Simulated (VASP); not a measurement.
Output of a VASP run:

**OUTCAR**
```
 ion  position               nearest neighbor table
   1  0.887  0.802  0.689-   5 2.31   6 2.31
   2  0.387  0.698  0.085-   6 2.31   5 2.31
   3  0.613  0.302  0.915-   5 2.31   6 2.31
   4  0.113  0.198  0.311-   6 2.31   5 2.31
   5  0.750  0.750  0.000-   1 2.31   4 2.31   3 2.31   2 2.31   6 2.97   6 2.97
   6  0.250  0.250  0.000-   4 2.31   1 2.31   2 2.31   3 2.31   5 2.97   5 2.97
  LATTYP: Found a body centered orthorhombic cell.
 ALAT       =     5.9438907386
 B/A-ratio  =     1.0709268149
 C/A-ratio  =     1.8313269495
 Subroutine PRICEL returns:
 Original cell was already a primitive cell.
 Subroutine GETGRP returns: Found  8 space group operations
The static configuration has the point symmetry C_2h.
 The point group associated with its full space group is D_2h.
The dynamic configuration has the point symmetry C_2h.
 Subroutine INISYM returns: Found  8 space group operations
 Subroutine IBZKPT returns following result:
 Found     27 irreducible k-points:

 Following reciprocal coordinates:
            Coordinates               Weight
  0.000000  0.000000  0.000000      1.000000
  0.200000  0.000000  0.000000      4.000000
  0.400000  0.000000  0.000000      4.000000
  0.000000  0.200000 -0.000000      4.000000
  0.200000  0.200000  0.000000      8.000000
  0.400000  0.200000 -0.000000      8.000000
 -0.400000  0.200000 -0.000000      8.000000
 -0.200000  0.200000 -0.000000      4.000000
 -0.000000  0.400000  0.000000      4.000000
  0.200000  0.400000 -0.000000      8.000000
  0.400000  0.400000 -0.000000      8.000000
 -0.400000  0.400000  0.000000      4.000000
 -0.200000  0.400000  0.000000      8.000000
  0.200000  0.200000  0.200000      8.000000
 -0.200000  0.200000  0.200000      2.000000
 -0.400000  0.400000  0.200000      4.000000
 -0.200000  0.400000  0.200000      4.000000
  0.400000 -0.400000  0.200000      4.000000
 -0.400000 -0.400000  0.200000      8.000000
 -0.200000 -0.400000  0.200000      4.000000
  0.200000 -0.200000  0.200000      2.000000
  0.400000 -0.200000  0.200000      4.000000
 -0.400000 -0.200000  0.200000      4.000000
 -0.200000 -0.200000  0.200000      2.000000
 -0.400000  0.400000  0.400000      2.000000
  0.400000 -0.400000  0.400000      2.000000
 -0.400000 -0.400000  0.400000      2.000000
   k-points           NKPTS =     27   k-points in BZ     NKDIM =     27   number of bands    NBANDS=     20
   number of dos      NEDOS =    301   number of ions     NIONS =      6
   total plane-waves  NPLWV = 110592
   dimension x,y,z NGX =    48 NGY =   48 NGZ =   48
   dimension x,y,z NGXF=    96 NGYF=   96 NGZF=   96
   ions per type =               4   2
   PREC   = accura    normal or accurate (medium, high low for compatibility)
   ISTART =      0    job   : 0-new  1-cont  2-samecut
   ICHARG =      2    charge: 1-file 2-atom 10-const
   ISPIN  =      1    spin polarized calculation?
   LNONCOLLINEAR =      F non collinear calculations
   LSORBIT =      F    spin-orbit coupling
   INIWAV =      1    electr: 0-lowe 1-rand  2-diag
   ENCUT  =  400.0 eV  29.40 Ry    5.42 a.u.  11.37 11.37 11.37*2*pi/ulx,y,z
   NELM   =    100;   NELMIN=  2; NELMDL= -5     # of ELM steps
   EDIFF  = 0.1E-05   stopping-criterion for ELM
   LREAL  =      F    real-space projection
   NLSPLINE    = F    spline interpolate recip. space projectors
   LMAXMIX     =    4 max onsite mixed and CHGCAR
   VOSKOWN=      0    Vosko Wilk Nusair interpolation
   EDIFFG = -.2E-01   stopping-criterion for IOM
   NSW    =     60    number of steps for IOM
   NBLOCK =      1;   KBLOCK =     60    inner block; outer block
   IBRION =      2    ionic relax: 0-MD 1-quasi-New 2-CG
   NFREE  =      1    steps in history (QN), initial steepest desc. (CG)
   ISIF   =      3    stress and relaxation
   ISYM   =      2    0-nonsym 1-usesym 2-fastsym
   TEIN   =    0.0    initial temperature
   TEBEG  =    0.0;   TEEND  =   0.0 temperature during run
   SMASS  =  -3.00    Nose mass-parameter (am)
...
```

**OSZICAR**
```
       N       E                     dE             d eps       ncg     rms          rms(c)
DAV:   1     0.156263644537E+03    0.15626E+03   -0.10596E+04  1080   0.104E+03
DAV:   2    -0.142401324104E+02   -0.17050E+03   -0.16533E+03  1512   0.190E+02
DAV:   3    -0.277855052353E+02   -0.13545E+02   -0.13443E+02  1296   0.617E+01
DAV:   4    -0.280767368860E+02   -0.29123E+00   -0.29020E+00  1388   0.101E+01
DAV:   5    -0.280843204693E+02   -0.75836E-02   -0.75800E-02  1336   0.154E+00    0.940E+00
DAV:   6    -0.276871186092E+02    0.39720E+00   -0.51561E-01  1288   0.326E+00    0.547E+00
DAV:   7    -0.275872666643E+02    0.99852E-01   -0.48935E-01  1176   0.326E+00    0.883E-01
DAV:   8    -0.275897775785E+02   -0.25109E-02   -0.34356E-02  1296   0.102E+00    0.363E-01
DAV:   9    -0.275907250408E+02   -0.94746E-03   -0.18840E-03  1276   0.272E-01    0.145E-01
DAV:  10    -0.275909373157E+02   -0.21227E-03   -0.32091E-04  1316   0.994E-02    0.567E-02
DAV:  11    -0.275910534525E+02   -0.11614E-03   -0.13517E-04  1196   0.736E-02    0.219E-02
DAV:  12    -0.275910625647E+02   -0.91121E-05   -0.12523E-05  1292   0.210E-02    0.128E-02
DAV:  13    -0.275910632769E+02   -0.71221E-06   -0.19797E-06   832   0.816E-03
   1 F= -.27591063E+02 E0= -.27591063E+02  d E =-.275911E+02
       N       E                     dE             d eps       ncg     rms          rms(c)
DAV:   1    -0.275918414476E+02   -0.77888E-03   -0.47318E-02  1204   0.114E+00    0.194E-01
DAV:   2    -0.275914706793E+02    0.37077E-03   -0.26928E-03  1212   0.317E-01    0.782E-02
DAV:   3    -0.275913411786E+02    0.12950E-03   -0.60704E-04  1256   0.113E-01    0.260E-02
DAV:   4    -0.275913304128E+02    0.10766E-04   -0.52848E-05  1212   0.403E-02    0.144E-02
DAV:   5    -0.275913298330E+02    0.57980E-06   -0.12478E-05  1272   0.194E-02    0.832E-03
DAV:   6    -0.275913300926E+02   -0.25960E-06   -0.75960E-07   680   0.490E-03
   2 F= -.27591330E+02 E0= -.27591330E+02  d E =-.266816E-03
       N       E                     dE             d eps       ncg     rms          rms(c)
DAV:   1    -0.275915005868E+02   -0.17075E-03   -0.54324E-03  1196   0.388E-01    0.656E-02
DAV:   2    -0.275914563244E+02    0.44262E-04   -0.31042E-04  1212   0.107E-01    0.268E-02
DAV:   3    -0.275914380947E+02    0.18230E-04   -0.69125E-05  1256   0.381E-02    0.893E-03
DAV:   4    -0.275914357279E+02    0.23667E-05   -0.60452E-06  1208   0.136E-02    0.498E-03
DAV:   5    -0.275914345035E+02    0.12244E-05   -0.12831E-06   608   0.657E-03    0.237E-03
DAV:   6    -0.275914344701E+02    0.33357E-07   -0.17126E-07   588   0.261E-03
   3 F= -.27591434E+02 E0= -.27591434E+02  d E =-.371193E-03
       N       E                     dE             d eps       ncg     rms          rms(c)
DAV:   1    -0.275919408731E+02   -0.50637E-03   -0.15767E-02  1088   0.602E-01    0.752E-02
DAV:   2    -0.275917387589E+02    0.20211E-03   -0.56462E-04  1280   0.135E-01    0.384E-02
DAV:   3    -0.275916613993E+02    0.77360E-04   -0.23476E-04  1196   0.700E-02    0.157E-02
DAV:   4    -0.275916590607E+02    0.23386E-05   -0.16914E-05  1364   0.223E-02    0.870E-03
DAV:   5    -0.275916588667E+02    0.19396E-06   -0.17825E-06   740   0.770E-03
   4 F= -.27591659E+02 E0= -.27591659E+02  d E =-.224397E-03
```

File OUTCAR:
```
------------------------ aborting loop because EDIFF is reached ----------------------------------------
  FORCE on cell =-STRESS in cart. coord.  units (eV):
  Direction    XX          YY          ZZ          XY          YZ          ZX
  --------------------------------------------------------------------------------------
  Total        0.0845954      0.1038192      0.0317177      0.0000000      0.0000000      0.0000000
  in kB        0.6586637      0.8083413      0.2469559      0.0000000      0.0000000      0.0000000
  external PRESSURE =       0.5713203 kB  Pullay stress =       0.0000000 kB
  volume of cell :      205.78
      direct lattice vectors                 reciprocal lattice vectors
    -3.184720477  5.447888332  2.965063615     0.000000000  0.091778680  0.168630446
     3.184720477 -5.447888332  2.965063615     0.156999650  0.000000000  0.168630446
     3.184720477  5.447888332 -2.965063615     0.156999650  0.091778680  0.000000000
  FREE ENERGIE OF THE ION-ELECTRON SYSTEM (eV)
  ---------------------------------------------------
  free  energy   TOTEN  =       -27.5916588667 eV

  energy  without entropy=      -27.5916588667  energy(sigma->0) =      -27.59165887

 reached required accuracy - stopping structural energy minimisation
```
(Selected blocks of OUTCAR.)

**POSCAR**
```
SiSe2
1
   -3.1827359885     5.4426036472     2.9719453693
    3.1827359885    -5.4426036472     2.9719453693
    3.1827359885     5.4426036472    -2.9719453693
Se Si
4 2
Direct
  0.8867608742   0.8018953460   0.6886562203
  0.3867608742   0.6981046540   0.0848655282
  0.6132391258   0.3018953460   0.9151344718
  0.1132391258   0.1981046540   0.3113437797
  0.7500000000   0.7500000000   1.0000000000
  0.2500000000   0.2500000000   1.0000000000
```

**Question.** Write an INCAR and KPOINTS that could have produced this output.

**Answer.** One answer among several that fit: the input of the run itself, PBE GGA, plane waves, VASP's PBE PAW potentials (set 64).

### INCAR
```
SYSTEM = SiSe2
PREC = Accurate
ENCUT = 400
EDIFF = 1E-6
NELM = 100
ALGO = Normal
LREAL = .FALSE.
LASPH = .TRUE.
ISMEAR = 0
SIGMA = 0.05
GGA = PE
LMAXMIX = 4
LWAVE = .FALSE.
LCHARG = .FALSE.
IBRION = 2
ISIF = 3
NSW = 60
EDIFFG = -0.02
```

File KPOINTS:
```
Automatic mesh
0
Gamma
5 5 5
0 0 0
```

POTCAR, in this order: Se Si (PBE.64 set). Program: vasp_std.

Without a dispersion term in the relaxation, distances and binding between the weakly bound layers, chains or molecules are unreliable, and so is what depends on them.

The structure was generated: SiSe2 was put into the SiS2 type (Ibam), which need not be its known phase. This run relaxes it. Symmetry was kept, so distortions that lower it aren't found. The start is the result of an earlier pass.
